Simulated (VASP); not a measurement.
```
Ge
1.0
    0.00000     2.87431     2.87431
    2.87431     0.00000     2.87431
    2.87431     2.87431     0.00000
Ge
2
Cartesian
  0.00000   0.00000   0.00000
  1.43716   1.43716   1.43716
```

These are PBE GGA, VASP's PBE PAW potentials (set 64) (plane waves; VASP) values and carry that method's errors. Numerical set-up: 480 eV cut-off, 10×10×10 Γ-centred mesh, first-order Methfessel-Paxton smearing of 0.10 eV, potentials Ge_d.

Stress in GPa, positive for a compressed cell; the cube axes lie along x, y and z, and the ions stay on their sites.

```json
[
 {"strain": "none", "σxx": "0.22", "σyy": "0.22", "σzz": "0.22"},
 {"strain": "εzz = +1.0 %", "σxx": "-0.14", "σyy": "-0.14", "σzz": "-0.82"},
 {"strain": "εyy = -1.5 %", "σxx": "0.83", "σyy": "1.82", "σzz": "0.83"}
]
```

Problem. Fit C11 and C12 to these rows, and predict the stress for εxx = +2.0 %, εyy = +2.0 %.

Solution. Least squares on Δσ_i = −C11 ε_i − C12 (ε_j + ε_k) over all components shown gives C11 = 106 GPa and C12 = 39 GPa, and so σxx, σyy, σzz = -2.68, -2.68, -1.35 GPa. The run gave -2.38, -2.38, -1.12 GPa; the difference holds the non-linear terms and numerical noise.

Left out are shears, moved atoms, failed runs and, from the fit, strains over 2.5 %.

The compound is Ge in the diamond structure.
